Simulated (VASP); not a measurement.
Method: PBEsol GGA, VASP's PBE PAW potentials (set 64) (plane waves; VASP). For the alloy's cell: Settings: 400 eV cut-off, 8×8×15 Γ-centred mesh, tetrahedra with Blöchl corrections, potentials Rh_pv Ag.

```csv
end member,E (eV/atom),V (Å³/atom),gap (eV)
Ag (fcc),-3.3087,16.55,0.00
Rh (fcc),-8.1373,13.45,0.00
```

An ordered cell with a fraction 0.75 of the second end member relaxes to

```yaml
crystal:
  lattice:
    - [-0.01445, 3.82867, 3.85663]
    - [3.82867, -0.01445, 3.85663]
    - [1.90711, 1.90711, 0.00000]
  atoms:
    - { symbol: Rh, position: [0.00000, 0.00000, 0.00000] }
    - { symbol: Rh, position: [0.00000, 0.50000, 0.00000] }
    - { symbol: Rh, position: [0.50000, 0.00000, 0.00000] }
    - { symbol: Ag, position: [0.50000, 0.50000, 0.00000] }
```

**Question.** Estimate the mixing energy, the deviation from a linear volume and the gap.

**Answer.** Its energy is -6.6778 eV/atom, so the mixing energy is 252 meV/atom. The volume of 14.13 Å³/atom lies -0.6 % from the linear mean. The cell is without a gap at this level.
